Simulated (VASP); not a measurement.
A 63-atom supercell of InP (zinc blende) holds In vacancy in charge state +0. It is relaxed twice with PBE, and the energies are then computed at these fixed geometries with the total moment held at 1 and at 3 μB. The numbers are results of HSE06 screened hybrid, VASP's PBE PAW potentials (set 64) (plane waves; VASP), not measurements. Settings: PREC = Normal, LREAL = Auto, ISYM = 0, EDIFF = 1E-5, 400 eV cut-off, 1×1×1 Γ-centred mesh, Gaussian smearing of 0.050 eV, potentials In P.

The supercell is sampled at Γ alone, which is coarse: total energies, pressure and levels can be off, energies of defects by several tenths of an eV.

### Question
Which spin state lies lower, and by how much?

### Answer
The state with 3 μB lies lower, by 0.21 eV in this cell at Γ alone. The difference is no larger than the error that such coarse sampling can bring, so a denser mesh or larger cell should confirm it.

The cell is a supercell with a defect, built from InP (zinc blende). The cell's shape comes from a PBE relaxation.
